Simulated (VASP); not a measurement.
Level: HSE06 screened hybrid, VASP's PBE PAW potentials (set 64) (plane waves; VASP).

VASP input:

INCAR:
```
! general
SYSTEM   = NH3
PREC     = Normal
ENCUT    = 450   ! plane-wave cut-off (eV)
LREAL    = Auto   ! projection in real space or not
LASPH    = .TRUE.   ! aspherical one-centre terms
ISYM     = 3
SYMPREC  = 1E-4

! electronic loop
EDIFF    = 1E-5
NELM     = 50   ! most electronic steps
NELMIN   = 4
ALGO     = Normal   ! blocked Davidson

! smearing
ISMEAR   = 0
SIGMA    = 0.05   ! width (eV)

! functional
GGA      = PE   ! PBE
LHFCALC  = .TRUE.
AEXX     = 0.25
HFSCREEN = 0.2   ! 1/Angstrom
PRECFOCK = Fast

! ions
ISIF     = 0

! output
LWAVE    = .FALSE.
LCHARG   = .FALSE.
LVHAR    = .TRUE.
```

File POSCAR:
```
NH3
1
   12.0000000000     0.0000000000     0.0000000000
    0.0000000000    12.5000000000     0.0000000000
    0.0000000000     0.0000000000    13.0000000000
N H
1 3
Direct
  0.5000000000   0.4812043815   0.5150810494
  0.5000000000   0.5567720479   0.4850125057
  0.5681635660   0.4434222853   0.4850192225
  0.4318364340   0.4434222853   0.4850192225
```

**KPOINTS**
```
Automatic
0
G
1 1 1
0 0 0
```

POTCAR, in this order: N H (PBE.64 set). Program: vasp_gam. Read from the step before: WAVECAR.

What will the output report for the number of irreducible k-points (NKPTS), largest plane-wave count, number of space-group operations, FFT grid (NGX, NGY, NGZ)?

The number of irreducible k-points (NKPTS) is 1, the largest plane-wave count is 21118 and the number of space-group operations is 2. The FFT grid (NGX, NGY, NGZ) comes out as 64 × 70 × 70.

The cell is a molecule in a box. The molecule's geometry comes from a PBE relaxation; the box is a chosen size.
